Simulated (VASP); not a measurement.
# A slab model of F-SiC-F chair under F-SiC-H chair, AB

How does F-SiC-F chair under F-SiC-H chair, AB behave as a surface?

Calculated with VASP 6.6.1; PBEsol with D3(BJ); plane waves and PAW (F, C, Si, H).

**1. The structure**

The cell holds 8 atoms: 3 F, 2 C, 2 Si and 1 H. Its edges and angles: a = 3.086 Å, b = 3.086 Å, c = 27.507 Å, α = 90.0°, β = 90.0°, γ = 120.0°. Vacuum lies along c.

As a file:

```xyz
8
Lattice="3.0855 0.0000 0.0000 -1.5428 2.6721 0.0000 0.0000 0.0000 27.5067" Properties=species:S:1:pos:R:3
F     1.5428    0.8907    9.0000
F     0.0000    1.7814   12.6333
F     1.5428    0.8907   18.5067
C     1.5428    0.8907   10.3300
C     0.0000    0.0000   16.2033
Si    0.0000    1.7814   10.9533
Si    1.5428    0.8907   16.8267
H     0.0000    0.0000   15.1333
```

**2. Relaxing the slab**

The sheet's cell relaxes in its plane with the atoms, while the vacuum is kept.

The input, INCAR:

```
SYSTEM = Si2HC2F3
PREC = Normal
ENCUT = 520
EDIFF = 1E-05
NELM = 120
ISMEAR = -1
SIGMA = 0.05
LREAL = .FALSE.
ALGO = Fast
GGA = PS
IVDW = 12
NBANDS = 27
LORBIT = 11
LWAVE = .FALSE.
LCHARG = .FALSE.
KPAR = 4
LASPH = .TRUE.
IBRION = 2
NSW = 40
ISIF = 3
EDIFFG = -0.02
POTIM = 0.4
IDIPOL = 3
LDIPOL = .TRUE.
DIPOL = 0.5 0.5 0.498
LATTICE_CONSTRAINTS = .TRUE. .TRUE. .FALSE.
```

The input, POSCAR:

```
Si2HC2F3
1.0
    3.0855000000      0.0000000000      0.0000000000
   -1.5427500000      2.6721213834      0.0000000000
    0.0000000000      0.0000000000     27.5066666667
F C Si H
3 2 2 1
Direct
    0.6666666667      0.3333333333      0.3271934077
    0.3333333333      0.6666666667      0.4592825982
    0.6666666667      0.3333333333      0.6728065923
    0.6666666667      0.3333333333      0.3755453223
    0.0000000000      0.0000000000      0.5890693165
    0.3333333333      0.6666666667      0.3982064954
    0.6666666667      0.3333333333      0.6117304896
    0.0000000000      0.0000000000      0.5501696558
```

The input, KPOINTS:

```
Automatic mesh
0
Gamma
12 12 1
0 0 0
```

The projector-augmented-wave data sets are F, C, Si and H (PBE family, release 64).

Command:

```console
$ mpirun -np 4 vasp_std
```

What it wrote:

```text
[banner, memory and clock lines left out]
running    4 mpi-ranks, on    1 nodes
[...]
|                                                                             |
|               ----> ADVICE to this user running VASP <----                  |
|                                                                             |
|     You enforced a specific xc type in the INCAR file but a different       |
|     [... a line on the potential file left out ...]
|     I HOPE YOU KNOW WHAT YOU ARE DOING!                                     |
|                                                                             |

 LDA part: xc-table for (Slater+PW92), standard interpolation
 POSCAR, INCAR and KPOINTS ok, starting setup
[...]
entering main loop
       N       E                     dE             d eps       ncg     rms          rms(c)
DAV:   1     0.321181787616E+03    0.32118E+03   -0.16775E+04  1034   0.114E+03
DAV:   2    -0.147008478098E+02   -0.33588E+03   -0.32373E+03  1380   0.280E+02
DAV:   3    -0.529912199739E+02   -0.38290E+02   -0.38095E+02  1257   0.103E+02
DAV:   4    -0.537413078287E+02   -0.75009E+00   -0.74808E+00  1345   0.164E+01
[...]
RMM:  18    -0.491448999511E+02   -0.24392E-04   -0.19682E-06   605   0.703E-03    0.148E-03
RMM:  19    -0.491449158764E+02   -0.15925E-04   -0.10984E-06   476   0.485E-03    0.919E-04
RMM:  20    -0.491449202186E+02   -0.43422E-05   -0.59826E-07   464   0.431E-03
   1 F= -.49708595E+02 E0= -.49705888E+02  d E =-.497086E+02
[... from here on, the cycles between the ionic steps are left out ...]
   2 F= -.49385320E+02 E0= -.49383370E+02  d E =0.323275E+00
   4 F= -.50082232E+02 E0= -.50079940E+02  d E =-.373637E+00
   7 F= -.50132101E+02 E0= -.50129915E+02  d E =-.144982E-01
  10 F= -.50133580E+02 E0= -.50131431E+02  d E =-.124533E-02
  13 F= -.50133696E+02 E0= -.50131505E+02  d E =-.115328E-03
  16 F= -.50133945E+02 E0= -.50131753E+02  d E =-.692320E-04
  19 F= -.50134585E+02 E0= -.50132392E+02  d E =-.709342E-03
  22 F= -.50134710E+02 E0= -.50132510E+02  d E =-.112943E-03
  25 F= -.50135868E+02 E0= -.50133672E+02  d E =-.127079E-02
  28 F= -.50142732E+02 E0= -.50140392E+02  d E =-.813513E-02
  31 F= -.50145246E+02 E0= -.50142855E+02  d E =-.520369E-03
  34 F= -.50151994E+02 E0= -.50149369E+02  d E =-.726842E-02
  37 F= -.50159091E+02 E0= -.50156484E+02  d E =-.692947E-02
  39 F= -.50159107E+02 E0= -.50156429E+02  d E =-.694540E-02
  40 F= -.50159135E+02 E0= -.50156464E+02  d E =-.697274E-02
[...]
```

Run time: 4.2 min. Hardware: 4 MPI ranks of Intel Xeon 6975P-C (Granite Rapids), shared host; peak memory 1.2 GiB.

Lines that name or quote the potential files are left out of all logs, and their timing lines are given in words.

From OUTCAR (step 2):

```text
 Edisp (eV)   -0.60349

 dipolmoment           0.000000      0.000000      0.146182 electrons x Angstroem

 k-point     1 :       0.0000    0.0000    0.0000
  band No.  band energies     occupation
    ...
     16      -5.1025      2.00000
     17      -5.1025      2.00000
     18      -3.3635      1.97251
     19      -3.0995      0.53527
     20      -3.0995      0.53525
     21       0.7700      0.00000
     22       2.2203      0.00000
     23       2.2957      0.00000
     24       2.3849      0.00000
     25       2.3849      0.00000
    ...

 Edisp (eV)   -0.60299

  Total       0.07463     0.07463     0.74342     0.00000    -0.00000     0.00000
  in kB       0.51787     0.51787     5.15880     0.00000    -0.00000     0.00000
  external pressure =        2.06 kB  Pullay stress =        0.00 kB

 POSITION                                       TOTAL-FORCE (eV/Angst)
 -----------------------------------------------------------------------------------
      1.55662      0.89872      9.33992         0.000000      0.000000     -0.072058
     -0.00000      1.79743     12.93758         0.000000     -0.000000      0.119357
      1.55662      0.89872     18.04797        -0.000000     -0.000000      0.126793
      1.55662      0.89872     10.77515        -0.000000      0.000000     -0.083749
      0.00000      0.00000     15.90361         0.000000     -0.000000     -0.066297
     -0.00000      1.79743     11.33079         0.000000     -0.000000      0.013441
      1.55662      0.89872     16.45368         0.000000     -0.000000      0.084559
      0.00000      0.00000     14.79797         0.000000     -0.000000     -0.122046
 -----------------------------------------------------------------------------------
    total drift:                               -0.000018     -0.000031     -0.002515

  FREE ENERGIE OF THE ION-ELECTRON SYSTEM (eV)
  ---------------------------------------------------
  free  energy   TOTEN  =       -50.1591346997 eV

  energy  without entropy=      -50.1537928120  energy(sigma->0) =      -50.15646376

 vacuum level on the upper side and lower side of the slab         5.644         2.452

[... 19 further parts left out ...]
[key lines of the parts left out:]
E-fermi :  -3.1498
```

CONTCAR:

```
Si2HC2F3
   1.00000000000000
     3.1132478166256332   -0.0000000000000012    0.0000000000000000
    -1.5566239083128173    2.6961516974979598    0.0000000000000000
     0.0000000000000000    0.0000000000000000   27.5066666666999993
  F               C               Si              H
     3     2     2     1
Direct
     0.6666666667000030    0.3333333332999970    0.3395511065922830
     0.3333333332999970    0.6666666667000030    0.4703433041514690
     0.6666666667000030    0.3333333332999970    0.6561307357889623
     0.6666666667000030    0.3333333332999970    0.3917286386754139
     0.0000000000000000    0.0000000000000000    0.5781729841656125
     0.3333333332999970    0.6666666667000030    0.4119287921451196
     0.6666666667000030    0.3333333332999970    0.5981708019928254
     0.0000000000000000    0.0000000000000000    0.5379775142883070
```

Step by step (22 of 40):

| step | energy less that of the first step (eV) | largest force (eV/Å) | pressure (GPa) | volume (Å³) |
| --- | --- | --- | --- | --- |
| 1 | 0.0000 | 3.7939 | -0.09 | 226.79 |
| 3 | -0.3736 | 0.7682 | -0.78 | 227.60 |
| 5 | -0.4076 | 0.7354 | -0.20 | 228.86 |
| 7 | -0.4235 | 0.2038 | -0.04 | 230.35 |
| 8 | -0.4237 | 0.1907 | -0.02 | 230.23 |
| 10 | -0.4250 | 0.0515 | -0.06 | 230.52 |
| 12 | -0.4251 | 0.0217 | -0.10 | 230.62 |
| 14 | -0.4252 | 0.0394 | -0.14 | 230.79 |
| 16 | -0.4253 | 0.0347 | -0.20 | 231.11 |
| 18 | -0.4258 | 0.0995 | -0.20 | 231.14 |
| 20 | -0.4260 | 0.2002 | -0.22 | 231.17 |
| 21 | -0.4260 | 0.2005 | -0.22 | 231.17 |
| 23 | -0.4263 | 0.1976 | -0.21 | 231.16 |
| 25 | -0.4273 | 0.1754 | -0.18 | 231.10 |
| 27 | -0.4307 | 0.1352 | -0.03 | 230.90 |
| 29 | -0.4359 | 0.4581 | 0.54 | 230.07 |
| 31 | -0.4367 | 0.3544 | 0.45 | 230.22 |
| 33 | -0.4405 | 0.2919 | 0.46 | 230.13 |
| 34 | -0.4434 | 0.2304 | 0.49 | 230.01 |
| 36 | -0.4463 | 0.2451 | 0.43 | 230.18 |
| 38 | -0.4505 | 0.1254 | 0.22 | 230.85 |
| 40 | -0.4505 | 0.1268 | 0.21 | 230.89 |

| cell as run | before | after | change |
| --- | --- | --- | --- |
| a (Å) | 3.086 | 3.113 | +0.9 % |
| b (Å) | 3.086 | 3.113 | +0.9 % |

The atoms that moved most (Å, along periodic axes as changes of fractional coordinates times the final cell, across vacuum about the mean position):

| atom | dx | dy | dz | length |
| --- | --- | --- | --- | --- |
| F3 | 0.000 | 0.000 | -0.459 | 0.459 |
| C4 | 0.000 | 0.000 | 0.445 | 0.445 |
| Si6 | 0.000 | 0.000 | 0.377 | 0.377 |
| Si7 | 0.000 | 0.000 | -0.373 | 0.373 |
| F1 | 0.000 | 0.000 | 0.340 | 0.340 |
| H8 | 0.000 | 0.000 | -0.335 | 0.335 |
| F2 | 0.000 | 0.000 | 0.304 | 0.304 |
| C5 | 0.000 | 0.000 | -0.300 | 0.300 |

The relaxed structure:

```xyz
8
Lattice="3.1132 0.0000 0.0000 -1.5566 2.6962 0.0000 0.0000 0.0000 27.5067" Properties=species:S:1:pos:R:3
F     1.5566    0.8987    9.3399
F     0.0000    1.7974   12.9376
F     1.5566    0.8987   18.0480
C     1.5566    0.8987   10.7752
C     0.0000    0.0000   15.9036
Si    0.0000    1.7974   11.3308
Si    1.5566    0.8987   16.4537
H     0.0000    0.0000   14.7980
```

The run used up its steps with a largest force of 0.13 eV/Å at its last finished step, so it is continued.

(Part 1 of 4 ends here.)

[Lines on the potential files, build, host, timing and source positions are cut from VASP's logs without a mark.]

[Logs are printed without paths, hosts, clocks, repeated set-up lines and the standing remarks that a program may print on its own settings, such as how far it seeks lower states.]

[Hosts, paths, dates, database ids (printed as entryN), source tags and the programs' standing remarks are cut or masked in the printed files.]

[Runs that stopped without an error message from VASP are left out.]

[In band tables of VASP the shares of atoms and orbitals are scaled to a sum of 1 inside the atoms' spheres.]
